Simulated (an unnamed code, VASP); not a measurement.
## CF (F-CC-F chair bilayer, AA): VASP beside the unnamed code

One calculation is typed for both programs; each brings its own data sets. How far apart do they land? Of the first pair: The structure shown is the start of the unnamed-code relaxation below; VASP solves that cell, so the two are compared at the walk's first step.

Program: the unnamed code. Level of theory: plane waves, with VASP 6.6.1 beside it; PBE with D3(BJ). Results are calculated unless marked as measured.

### 1. The structure

The cell holds 8 atoms: 4 F and 4 C. Its edges and angles: a = 2.508 Å, b = 2.508 Å, c = 49.033 Å, α = 90.0°, β = 90.0°, γ = 120.0°. Vacuum lies along c.

Structure file:

```cif
data_structure
_symmetry_space_group_name_H-M 'P 1'
_symmetry_Int_Tables_number 1
_cell_length_a 2.5080
_cell_length_b 2.5080
_cell_length_c 49.0333
_cell_angle_alpha 90.000
_cell_angle_beta 90.000
_cell_angle_gamma 120.000
_cell_volume 267.10
loop_
_atom_site_label
_atom_site_type_symbol
_atom_site_fract_x
_atom_site_fract_y
_atom_site_fract_z
_atom_site_occupancy
F1 F 0.66667 0.33333 0.40789 1
F2 F 0.33333 0.66667 0.47247 1
F3 F 0.66667 0.33333 0.52753 1
F4 F 0.33333 0.66667 0.59211 1
C5 C 0.66667 0.33333 0.43501 1
C6 C 0.33333 0.66667 0.44534 1
C7 C 0.66667 0.33333 0.55466 1
C8 C 0.33333 0.66667 0.56499 1
```

### 2. The unnamed code: relaxation, PBE with D3(BJ)

The unnamed code runs on its default PAW (the set named soft_2) files.

The two programs are compared at the cell with which this relaxation starts, whose forces are those of its first step.

input.yaml reads:

```yaml
crystal:
  lattice:
    - [2.508, 0.0, 0.0]
    - [-1.254, 2.1719917127, 0.0]
    - [0.0, 0.0, 49.0333333347]
  atoms:
    - { symbol: F, position: [0.6666666667, 0.3333333333, 0.407885792] }
    - { symbol: C, position: [0.6666666667, 0.3333333333, 0.4350101972] }
    - { symbol: C, position: [0.3333333333, 0.6666666667, 0.4453433039] }
    - { symbol: F, position: [0.3333333333, 0.6666666667, 0.4724677091] }
    - { symbol: F, position: [0.6666666667, 0.3333333333, 0.5275322909] }
    - { symbol: C, position: [0.6666666667, 0.3333333333, 0.5546566961] }
    - { symbol: C, position: [0.3333333333, 0.6666666667, 0.5649898028] }
    - { symbol: F, position: [0.3333333333, 0.6666666667, 0.592114208] }
  periodic: [true, true, false]
kpoints:
  mp_grid: { grid: [18, 18, 1] }
hamiltonian:
  xc: pbe
  dispersion: d3bj
scf:
  occupations: { method: fermi_dirac, width: 0.05 }
  convergence: { dr2_threshold: 1.0e-09 }
relax:
  f_tol: 0.004
  max_steps: 90
  cell: {}
output:
  write_potential: true
  write_density: true
  volumetric_format: npy
```

On the command line:

```console
> dft run input.yaml --threads 4 --pin off --max-ram 8192MiB --backend cpu --events-out ev --progress --plain --runs-dir out
```

Numbers of over 12 decimals in the logs are rounded to 6 here.

Log:

```text
Warning: relax.cell: scf.convergence.dr2_threshold = 1e-9 eV is looser than the 2.20831122508e-10 eV advised for a relaxation that steers and ends on the stress (1e-10 eV for each atom of the cell: 8, times the square of relax.cell.stress_2d_tol = 0.05 N/m over 19.0 Å (the atoms' height at the walk's start and 5 Å past either face), 2.627e-2 GPa, over a crystal's default 0.05). What an SCF threshold leaves in a stress goes as its square root, and in the free energy as the threshold itself, and one threshold admits the most on a small cell: [figures from the program's tests cut] Set scf.convergence.dr2_threshold to 2.20831122508e-10 eV or tighter. [rest of the remark cut]
Engine: dft, x86_64-unknown-linux-gnu
Pseudopotentials: kind: paw
Pseudopotential: F, paw, valence charge 7, recommended cutoff 420 eV (normal), F.paw
Pseudopotential: C, paw, valence charge 4, recommended cutoff 420 eV (normal), C.paw
Functional definition: PBE
  parameter kappa = 0.804
  parameter beta = 0.066725
  exchange = pbe_x(kappa = kappa, mu = beta*pi^2/3)
  correlation = pbe_c(beta = beta)
Crystal: 8 atoms, lattice volume = 267.102 Å³
Basis set: ecut = 420 eV, 5233 PW (Γ), exchange–correlation on 36×36×720 points (8 copies of the dense FFT grid, shifted against one another)
Bands: 30, of which v1, the nominal top of the filled ones, is band 22 counted from 1 (21 counted from 0)
Symmetry: 12 space group operations
Space group: P-3m1 (ITA 164), of the structure as read, at distance tolerance 6.4e-5 Å
k-points: 37 of 324
Non-local potential: F, projectors of the file, l = 0: 2, l = 1: 2, l = 2: 1
Non-local potential: C, projectors of the file, l = 0: 2, l = 1: 2, l = 2: 1
PAW form: soft (Blöchl's): semilocal exchange-correlation on the pseudo side does not see the compensation charge
PAW one-centre angular grid: F, 110 points (default); XC on 64 Gauss nodes
PAW one-centre angular grid: C, 110 points (default); XC on 64 Gauss nodes
Initial density: superposition of atomic densities (neutral atoms: chi_scale 0, normalization atom), corrected by the library's trained network
Initial wavefunctions: pseudopotential atomic-orbital guess
Functional: x = pbe(κ = 0.804, μ = 0.219515), c = pbe(β = 0.066725)
SCF iter   1: F=—  HF=-4232.880033 eV  |F-HF|=—  |Δ(HF+E_count)|=         —  Δρ=4.64e-3  dr2=2.27e-2  ethr=1.77e-3  ⟨swp⟩=12.8  Hψ=8721  notcnv=0  defer=37
preconditioner: auto → Resta (q_TF=auto, 2.020 Å⁻¹)  ε∞=1.6  [insulator: Δε(μ)=3.167 eV  Ē_g=19.320 eV  σ=0.050 eV  W_gap=1.00  n_scr=30 (ndim 8)  ℏωp=15.1 eV  f_vac=0.760  D(μ)=0.00/eV (n_scr^D=0)  ε∞_Penn≈1.6  vacuum switching on, ρ_ref=2.7e-2 e/Å³]
SCF iter   2: F=—  HF=-4232.878168 eV  |F-HF|=—  |Δ(HF+E_count)|=   1.86e-3  Δρ=2.20e-3  dr2=5.09e-3  ethr=5.15e-5  ⟨swp⟩=4.3  Hψ=3098  notcnv=0  defer=111
SCF iter   3: F=—  HF=-4232.878688 eV  |F-HF|=—  |Δ(HF+E_count)|=   5.19e-4  Δρ=8.22e-4  dr2=1.10e-3  ethr=1.16e-5  ⟨swp⟩=2.9  Hψ=2201  notcnv=0  defer=110
SCF iter   4: F=—  HF=-4232.879097 eV  |F-HF|=—  |Δ(HF+E_count)|=   4.09e-4  Δρ=9.05e-5  dr2=1.20e-5  ethr=2.50e-6  ⟨swp⟩=4.2  Hψ=2569  notcnv=0  defer=110
SCF iter   5: F=—  HF=-4232.879130 eV  |F-HF|=—  |Δ(HF+E_count)|=   3.26e-5  Δρ=5.71e-5  dr2=9.34e-6  ethr=2.73e-8  ⟨swp⟩=3.6  Hψ=2821  notcnv=0  defer=116
SCF iter   6: F=—  HF=-4232.879134 eV  |F-HF|=—  |Δ(HF+E_count)|=   4.06e-6  Δρ=1.66e-5  dr2=5.57e-7  ethr=2.12e-8  ⟨swp⟩=2.3  Hψ=1624  notcnv=0  defer=116
SCF iter   7: F=—  HF=-4232.879075 eV  |F-HF|=—  |Δ(HF+E_count)|=   5.93e-5  Δρ=5.52e-6  dr2=3.78e-8  ethr=1.27e-9  ⟨swp⟩=3.6  Hψ=2271  notcnv=0  defer=116
SCF iter   8: F=—  HF=-4232.879075 eV  |F-HF|=—  |Δ(HF+E_count)|=   1.01e-7  Δρ=1.35e-6  dr2=4.11e-9  ethr=8.58e-11  ⟨swp⟩=3.1  Hψ=2235  notcnv=0  defer=116
SCF iter   9: F=-4232.879075 eV  HF=-4232.879075 eV  |F-HF|=4.00e-11  |Δ(HF+E_count)|=  9.23e-10  Δρ=4.76e-7  dr2=2.61e-10  ethr=2.27e-12  ⟨swp⟩=11.2  Hψ=8463  notcnv=0
SCF 1 converged in 9 iterations: F = -4232.879075 eV  dr2 = 2.61e-10
  greatest PAW one-centre occupation: 0.935 electrons in one spin orbital (limit 2), on the F atom at site 4 (counted from 0), in its partial waves of l = 0
relax step   1: F+E_penalty+E_count = -4232.87907474 eV  Δ(F+E_penalty+E_count) = +0.000e0 eV  max|allowed force component| = 1.755e0 eV/Å  Δτ_max = 0.0000 Å  P = +22.242 N/m  Ω = 267.102 Å³  fix = [c, alpha, beta]  reactions: c +0.000 N/m  (9 SCF iters, accepted)
[...]
relax step  11: F+E_penalty+E_count = -4233.26857220 eV  Δ(F+E_penalty+E_count) = +1.053e-4 eV  max|allowed force component| = 3.618e-5 eV/Å  Δτ_max = 0.0002 Å  P = +0.000 N/m  Ω = 286.583 Å³  energy of the carried Pulay correction = -1.074e-4 eV  fix = [c, alpha, beta]  reactions: c +0.000 N/m  (6 SCF iters, accepted)
[...]
relax step  12: F+E_penalty+E_count = -4233.26867936 eV  Δ(F+E_penalty+E_count) = -1.072e-4 eV  max|allowed force component| = 6.711e-5 eV/Å  Δτ_max = 0.0000 Å  P = +0.001 N/m  Ω = 286.583 Å³  fix = [c, alpha, beta]  reactions: c +0.000 N/m  stress off target by 1.30e-3 N/m on what of the cell is left free  SCF on the basis re-selected at this cell (its energy is not comparable with the rows above)  (3 SCF iters)
basis re-selected at this cell: Δ(F+E_penalty+E_count) = -1.072e-4 eV, ΔP = +0.001 N/m vs the last step (what re-selecting the basis moved, of the pressure what is left beyond the Pulay correction that the steps carried, after the strain that the cell walked since its last selection, with what the two solves' SCF thresholds leave and, on support functions, any second-order correction that the steps lacked; it is no m [...]
WARN: The output density's exchange-correlation potential varies sharply where the density is thin. Do not read a vacuum level from v_tot or v_xc, or from such a field of the output density. On a cell that repeats whose density bears no net charge and no dipole along the vacuum's axis use v_es (v_loc + v_h of the components); under efield.dipole_correction with no amplitude use v_es + v_field, which holds any externa [...]
SCF converged after 3 iterations
Free energy (F): -4233.268679 eV
Harris-Foulkes:  -4233.268679 eV  (|F-HF|=1.80e-10)
Internal energy: -4233.268679 eV  (E = F + TS)
E sigma→0 (E₀):  -4233.268679 eV
Fermi energy:    -6.105242 eV
--- Per-component energies (eV) ---
  E_band       = -764.588976
  E_kinetic    = 1183.141642
  E_local      = -257546.565809  (includes V_loc(G=0)·N_el)
  E_nonlocal   = 399.047184
  E_hartree    = 128066.112100
  E_xc         = -508.206666
  E_vxc        = -643.418349  (∫ρ·V_xc dr)
  E_paw        = -1197.472534  (= ΣΔE_a)
  E_vpaw       = -289.025285  (= ΣTr[D̂ρ^β])
  E_aug_tail   = 0.008284  (compensation charges beyond the density's cutoff)
  E_ewald      = 125371.312274
  E_disp       = -0.645155  (pairwise vdW)
  E_smearing   = -0.000000  (= −TS)
  E_closure    = 0.000000  (closes the sum)
  Σ components = -4233.268679   (vs F -4233.268679, Δ=0.00e0)
--- Forces (eV/Å), atoms counted from 1 ---
  atom   1  F      0.00000000    -0.00000000     0.00004241
  atom   2  C      0.00000000     0.00000000    -0.00006711
  atom   3  C      0.00000000    -0.00000000     0.00005888
  atom   4  F      0.00000000     0.00000000    -0.00005983
  atom   5  F      0.00000000    -0.00000000     0.00005983
  atom   6  C     -0.00000000     0.00000000    -0.00005888
  atom   7  C      0.00000000    -0.00000000     0.00006711
  atom   8  F     -0.00000000     0.00000000    -0.00004241
  max |Σ_I F_I| component: 6.94e-17 eV/Å
--- 2D stress c σ (N/m, compression-positive) ---
        0.001299      -0.000000      -0.000000
       -0.000000       0.001299       0.000000
       -0.000000       0.000000       0.000000
  P = ½ c Tr σ = 0.0013 N/m
--- Band table (eV; the first three rows and the last of 37) ---
  k-point 0: bands = [... 18 lower, -7.6989, -7.6989, -7.6929, -7.6929, -4.6029, -4.3317, -0.2935, -0.2935, ... 4 higher]
  k-point 1: bands = [... 18 lower, -7.9193, -7.9124, -7.7769, -7.7698, -4.4246, -4.1515, -0.2774, -0.2699, ... 4 higher]
  k-point 2: bands = [... 18 lower, -8.4587, -8.4520, -7.9771, -7.9678, -4.0075, -3.7408, -0.2264 (-0.2264°), -0.1927 (-0.1927°), ... 4 higher]
  k-point 36: bands = [... 18 lower, -11.3289, -11.3289, -10.7333, -10.6639, 1.2291, 1.2291, 1.2861, 1.2861, ... 4 higher]
  ° read free of the cell's end (the report's vacuum.weakly_bound_levels)
--- Relaxed structure (9 steps of the walk, 9 accepted, 3 SCFs on fresh bases) ---
  F+E_penalty+E_count = -4233.26867936 eV   max|allowed force component| = 6.711e-5 eV/Å   (the final SCF, on the basis selected at the relaxed cell)
  cell:  # Å, volume = 286.5831 Å³
    - [2.597851, 0, 0]
    - [-1.298926, 2.249805, 0]
    - [0, 0, 49.0333333347]
  atoms:
    - { symbol: F, position: [0.666667, 0.333333, 0.406455] }
    - { symbol: C, position: [0.666667, 0.333333, 0.434425] }
    - { symbol: C, position: [0.333333, 0.666667, 0.444462] }
    - { symbol: F, position: [0.333333, 0.666667, 0.472426] }
    - { symbol: F, position: [0.666667, 0.333333, 0.527574] }
    - { symbol: C, position: [0.666667, 0.333333, 0.555538] }
    - { symbol: C, position: [0.333333, 0.666667, 0.565575] }
    - { symbol: F, position: [0.333333, 0.666667, 0.593545] }
```

It took 44 s on 4 threads of Intel Xeon Platinum 8488C (Sapphire Rapids), shared host; peak memory 0.84 GiB.

### 3. VASP: single point, PBE with D3(BJ), start cell, pair 1

The same cell, functional, mesh and smearing now go to VASP, with its own data sets.

Lines of VASP's logs that name or quote its potential files are left out.

INCAR reads:

```
SYSTEM = CF
PREC = Accurate
ENCUT = 520
EDIFF = 1E-06
NELM = 120
ISMEAR = -1
SIGMA = 0.05
LREAL = .FALSE.
ALGO = Normal
GGA = PE
IVDW = 12
NBANDS = 30
LORBIT = 11
LWAVE = .FALSE.
LCHARG = .FALSE.
ISIF = 2
LDIPOL = .TRUE.
IDIPOL = 3
DIPOL = 0.5 0.5 0.5
LVHAR = .TRUE.
LASPH = .TRUE.
GGA_COMPAT = .FALSE.
EFERMI = MIDGAP
NELMDL = -8
KPAR = 2
```

POSCAR reads:

```
CF
1.0
    2.5080000000      0.0000000000      0.0000000000
   -1.2540000000      2.1719920000      0.0000000000
    0.0000000000      0.0000000000     49.0333330000
F C
4 4
Direct
    0.6666665899      0.3333331799      0.4078857948
    0.3333331799      0.6666663597      0.4724677191
    0.6666665899      0.3333331799      0.5275323013
    0.3333331799      0.6666663597      0.5921142052
    0.6666665899      0.3333331799      0.4350102001
    0.3333331799      0.6666663597      0.4453433137
    0.6666665899      0.3333331799      0.5546567067
    0.3333331799      0.6666663597      0.5649897999
```

KPOINTS reads:

```
Automatic mesh
0
Gamma
18 18 1
0 0 0
```

PAW data sets: F and C (PBE family, release 64).

On the command line:

```console
> mpirun -np 2 vasp_std
```

Log:

```text
[banner, memory and clock lines left out]
running    2 mpi-ranks, on    1 nodes
 distrk:  each k-point on    1 cores,    2 groups
 distr:  one band on    1 cores,    1 groups

 POSCAR found type information on POSCAR F C
 POSCAR found :  2 types and       8 ions
 LDA part: xc-table for (Slater+PW92), standard interpolation
 POSCAR, INCAR and KPOINTS ok, starting setup
 FFT: planning ... GRIDC
 FFT: planning ... GRID_SOFT
 FFT: planning ... GRID
 WAVECAR not read
 entering main loop
       N       E                     dE             d eps       ncg     rms          rms(c)
DAV:   1     0.425954684931E+03    0.42595E+03   -0.20463E+04  2572   0.119E+03
DAV:   2    -0.576644942873E+01   -0.43172E+03   -0.40147E+03  3226   0.300E+02
DAV:   3    -0.514233834705E+02   -0.45657E+02   -0.45534E+02  2982   0.113E+02
DAV:   4    -0.520130063504E+02   -0.58962E+00   -0.58812E+00  2886   0.147E+01
DAV:   5    -0.520233447892E+02   -0.10338E-01   -0.10327E-01  2876   0.185E+00
DAV:   6    -0.520236563391E+02   -0.31155E-03   -0.31133E-03  2924   0.298E-01
DAV:   7    -0.520236673053E+02   -0.10966E-04   -0.10963E-04  2952   0.503E-02
DAV:   8    -0.520236678105E+02   -0.50521E-06   -0.50463E-06  2702   0.960E-03    0.119E+01
DAV:   9    -0.502620499843E+02    0.17616E+01   -0.30139E+00  2562   0.126E+01    0.650E+00
DAV:  10    -0.499110271780E+02    0.35102E+00   -0.75229E-01  2822   0.607E+00    0.217E+00
DAV:  11    -0.499179679347E+02   -0.69408E-02   -0.15146E-01  3024   0.293E+00    0.574E-01
DAV:  12    -0.499162113041E+02    0.17566E-02   -0.19701E-02  2830   0.128E+00    0.240E-01
DAV:  13    -0.499162273207E+02   -0.16017E-04   -0.45693E-03  2832   0.457E-01    0.365E-02
DAV:  14    -0.499162495242E+02   -0.22204E-04   -0.12527E-04  2884   0.846E-02    0.165E-02
DAV:  15    -0.499163059030E+02   -0.56379E-04   -0.19639E-05  2816   0.308E-02    0.633E-03
DAV:  16    -0.499163295454E+02   -0.23642E-04   -0.18442E-06  2608   0.113E-02    0.205E-03
DAV:  17    -0.499163556191E+02   -0.26074E-04   -0.71510E-07  2198   0.833E-03    0.146E-03
DAV:  18    -0.499163713881E+02   -0.15769E-04   -0.25840E-07  2124   0.385E-03    0.852E-04
DAV:  19    -0.499163882904E+02   -0.16902E-04   -0.26520E-07  2136   0.226E-03    0.623E-04
DAV:  20    -0.499163968017E+02   -0.85113E-05   -0.30511E-07  2194   0.327E-03    0.453E-04
DAV:  21    -0.499163992450E+02   -0.24433E-05   -0.39016E-08  2072   0.133E-03    0.275E-04
DAV:  22    -0.499164005603E+02   -0.13153E-05   -0.12210E-08  1886   0.110E-03    0.190E-04
DAV:  23    -0.499164016696E+02   -0.11092E-05   -0.12999E-08  1980   0.649E-04    0.105E-04
DAV:  24    -0.499164025496E+02   -0.88007E-06   -0.17834E-08  2116   0.524E-04
   1 F= -.50613559E+02 E0= -.50613559E+02  d E =-.269509E-14
```

Parts of OUTCAR (step 3):

```text
ion  position               nearest neighbor table
   1  0.667  0.333  0.408-   5 1.33
   2  0.333  0.667  0.472-   6 1.33
   3  0.667  0.333  0.528-   7 1.33
   4  0.333  0.667  0.592-   8 1.33
   5  0.667  0.333  0.435-   1 1.33   6 1.53   6 1.53   6 1.53
   6  0.333  0.667  0.445-   2 1.33   5 1.53   5 1.53   5 1.53
   7  0.667  0.333  0.555-   3 1.33   8 1.53   8 1.53   8 1.53
   8  0.333  0.667  0.565-   4 1.33   7 1.53   7 1.53   7 1.53

  LATTYP: Found a hexagonal cell.
 ALAT       =     2.5080000000
 C/A-ratio  =    19.5507707337

 Subroutine GETGRP returns: Found 12 space group operations
 (whereof 12 operations were pure point group operations)

The static configuration has the point symmetry D_3d.

 Found     37 irreducible k-points:

   k-points           NKPTS =     37   k-points in BZ     NKDIM =     37   number of bands    NBANDS=     30

   dimension x,y,z NGX =    20 NGY =   20 NGZ =  378
   dimension x,y,z NGXF=    40 NGYF=   40 NGZF=  756

   ENCUT  =  520.0 eV  38.22 Ry    6.18 a.u.   4.66  4.66 91.17*2*pi/ulx,y,z

   NELECT =      44.0000    total number of electrons

 k-points in reciprocal lattice and weights: Automatic mesh
   0.00000000  0.00000000  0.00000000       0.003
   0.05555556  0.00000000  0.00000000       0.019
   0.11111111  0.00000000  0.00000000       0.019
   0.16666667 -0.00000000  0.00000000       0.019
   0.22222222 -0.00000000  0.00000000       0.019
   0.27777778 -0.00000000  0.00000000       0.019
   0.33333333 -0.00000000  0.00000000       0.019
   0.38888889 -0.00000000  0.00000000       0.019
   0.44444444 -0.00000000  0.00000000       0.019
[...]
0.33333333  0.27777778  0.00000000       0.037
   0.33333333  0.33333333  0.00000000       0.006

 dipolmoment           0.000000      0.000000     -0.000010 electrons x Angstroem

 average (electrostatic) potential at core
       1 -85.0818       2 -85.0841       3 -85.0842       4 -85.0821       5 -60.8735
       6 -60.8727       7 -60.8730       8 -60.8738

 E-fermi :  -3.2462

 k-point     1 :       0.0000    0.0000    0.0000
  band No.  band energies     occupation
    ...
     18      -8.3046      2.00000
     19      -4.7958      2.00000
     20      -4.7958      2.00000
     21      -4.7901      2.00000
     22      -4.7901      2.00000
     23      -1.7022      0.00000
     24      -1.4019      0.00000
     25       2.2746      0.00000
     26       2.2882      0.00000
     27       2.4573      0.00000
    ...

 k-point     2 :       0.0556    0.0000    0.0000
  band No.  band energies     occupation
    ...
     18      -8.3180      2.00000
     19      -5.0399      2.00000
     20      -5.0336      2.00000
     21      -4.8870      2.00000
     22      -4.8807      2.00000
     23      -1.5078      0.00000
     24      -1.2067      0.00000
     25       2.3674      0.00000
     26       2.3830      0.00000
     27       2.5548      0.00000
    ...

 k-point     3 :       0.1111    0.0000    0.0000
  band No.  band energies     occupation
    ...
     18      -8.3595      2.00000
     19      -5.6426      2.00000
     20      -5.6358      2.00000
     21      -5.1208      2.00000
     22      -5.1124      2.00000
     23      -1.0547      0.00000
     24      -0.7631      0.00000
     25       2.6274      0.00000
     26       2.6456      0.00000
     27       2.8451      0.00000
    ...

 Edisp (eV)   -0.69716

  Total       7.50030     7.50030    12.17329    -0.00000    -0.00000     0.00000
  in kB      44.98958    44.98959    73.01994    -0.00000    -0.00000     0.00000
  external pressure =       54.33 kB  Pullay stress =        0.00 kB

  energy-cutoff  :      520.00
  volume of cell :      267.10
      direct lattice vectors                 reciprocal lattice vectors
     2.508000000  0.000000000  0.000000000     0.398724083  0.230203426  0.000000000
    -1.254000000  2.171992000  0.000000000     0.000000000  0.460406852  0.000000000
     0.000000000  0.000000000 49.033333000     0.000000000  0.000000000  0.020394290

 POSITION                                       TOTAL-FORCE (eV/Angst)
 -----------------------------------------------------------------------------------
      1.25400      0.72400     20.00000         0.000000     -0.000000     -2.214992
      0.00000      1.44799     23.16667        -0.000000      0.000000      2.196817
      1.25400      0.72400     25.86667         0.000000     -0.000000     -2.196817
      0.00000      1.44799     29.03333         0.000000      0.000000      2.214992
      1.25400      0.72400     21.33000        -0.000000      0.000000      1.582271
      0.00000      1.44799     21.83667        -0.000000      0.000000     -1.568168
      1.25400      0.72400     27.19667        -0.000000     -0.000000      1.568168
      0.00000      1.44799     27.70333        -0.000000     -0.000000     -1.582271
 -----------------------------------------------------------------------------------
    total drift:                               -0.000000      0.004295     -0.003063

  FREE ENERGIE OF THE ION-ELECTRON SYSTEM (eV)
  ---------------------------------------------------
  free  energy   TOTEN  =       -50.6135589121 eV

  energy  without entropy=      -50.6135589121  energy(sigma->0) =      -50.61355891

 vacuum level on the upper side and lower side of the slab         2.458         2.459

 total charge
# of ion       s       p       d       tot
------------------------------------------
    1        1.754   4.407   0.000   6.161
    2        1.754   4.407   0.000   6.162
    3        1.754   4.407   0.000   6.162
    4        1.754   4.407   0.000   6.161
    5        0.840   1.731   0.000   2.571
    6        0.840   1.731   0.000   2.571
    7        0.840   1.731   0.000   2.571
    8        0.840   1.731   0.000   2.571
--------------------------------------------------
tot         10.376  24.553   0.000  34.929

[... 3 further parts left out ...]
```

The gap is read on the k-mesh alone, so it is an upper bound where the band edges lie off the mesh.

(Part 1 of 2 ends here.)

[Lines on the potential files, build, host, timing and source positions are cut from VASP's logs without a mark.]

[Logs are printed without paths, hosts, clocks, repeated set-up lines and the standing remarks that a program may print on its own settings, such as how far it seeks lower states.]

[Hosts, paths, dates, database ids (printed as entryN), source tags and the programs' standing remarks are cut or masked in the printed files.]

[VASP runs that did not converge can be left out without a line of their own.]
